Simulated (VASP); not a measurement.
Output of a VASP run:

### OSZICAR
```
       N       E                     dE             d eps       ncg     rms          rms(c)
DAV:   1     0.657212404992E+02    0.65721E+02   -0.52575E+03   448   0.912E+02
DAV:   2    -0.414783816930E+01   -0.69869E+02   -0.65826E+02   643   0.268E+02
DAV:   3    -0.107520868913E+02   -0.66042E+01   -0.64301E+01   737   0.627E+01
DAV:   4    -0.108652218790E+02   -0.11313E+00   -0.11298E+00   680   0.735E+00
DAV:   5    -0.108679095210E+02   -0.26876E-02   -0.26868E-02   735   0.105E+00    0.108E+01
DAV:   6    -0.113387380901E+02   -0.47083E+00   -0.10443E+01   693   0.165E+01    0.111E+01
DAV:   7    -0.105318534311E+02    0.80688E+00   -0.44615E+00   704   0.117E+01    0.489E+00
DAV:   8    -0.105440515297E+02   -0.12198E-01   -0.14382E-01   714   0.355E+00    0.777E-01
DAV:   9    -0.105417252032E+02    0.23263E-02   -0.16184E-02   736   0.112E+00    0.209E-01
DAV:  10    -0.105417182809E+02    0.69223E-05   -0.66819E-04   714   0.273E-01    0.134E-01
DAV:  11    -0.105417171488E+02    0.11321E-05   -0.48936E-05   712   0.497E-02    0.151E-02
DAV:  12    -0.105417170634E+02    0.85471E-07   -0.83216E-07   438   0.917E-03
   1 F= -.10541717E+02 E0= -.10541717E+02  d E =-.170638E-16
```

### OUTCAR
```
------------------------ aborting loop because EDIFF is reached ----------------------------------------
  FORCE on cell =-STRESS in cart. coord.  units (eV):
  Direction    XX          YY          ZZ          XY          YZ          ZX
  --------------------------------------------------------------------------------------
  Total       -1.7241734     -1.7241734     -1.7241734      0.0000000      0.0000000      0.0000000
  in kB      -48.9359480    -48.9359480    -48.9359480      0.0000000      0.0000000      0.0000000
  external PRESSURE =     -48.9359480 kB  Pullay stress =       0.0000000 kB
  volume of cell :       56.45
      direct lattice vectors                 reciprocal lattice vectors
     0.000000000  3.044700000  3.044700000    -0.164219792  0.164219792  0.164219792
     3.044700000  0.000000000  3.044700000     0.164219792 -0.164219792  0.164219792
     3.044700000  3.044700000  0.000000000     0.164219792  0.164219792 -0.164219792
  FREE ENERGIE OF THE ION-ELECTRON SYSTEM (eV)
  ---------------------------------------------------
  free  energy   TOTEN  =       -10.5417170634 eV

  energy  without entropy=      -10.5417170634  energy(sigma->0) =      -10.54171706
```
(Selected blocks of OUTCAR.)

POSCAR:
```
EuS
1
    0.0000000000     3.0447000000     3.0447000000
    3.0447000000     0.0000000000     3.0447000000
    3.0447000000     3.0447000000     0.0000000000
Eu S
1 1
Direct
  0.0000000000   0.0000000000   0.0000000000
  0.5000000000   0.5000000000   0.5000000000
```

Reconstruct the remaining input files.

This is not unique; one that fits is the input of the run itself, PBE GGA, plane waves, VASP's PBE PAW potentials (set 64).

### KPOINTS
```
Automatic mesh
0
Gamma
7 7 7
0 0 0
```

INCAR:
```
ALGO = Normal
AMIX = 1.0
BMIX = 0.0001
EDIFF = 1E-6
ENCUT = 400
GGA = PE
IMIX = 4
ISIF = 2
ISMEAR = 0
LASPH = T
LCHARG = F
LMAXMIX = 6
LREAL = F
LWAVE = F
NELM = 100
PREC = Accurate
SIGMA = 0.05
SYSTEM = EuS
```

POTCAR, in this order: Eu_2 S (PBE.64 set). Program: vasp_std.

The 4f electrons are frozen in the core of the lanthanide potential, so 4f levels, which can set the real gap, and their magnetism are missing.

The compound is EuS in the rock salt structure. The cell was not relaxed at this level. The run is one of a series of settings (AMIX = 1.0, BMIX = 0.0001, IMIX = 4 against the base run), some of them coarse on purpose.
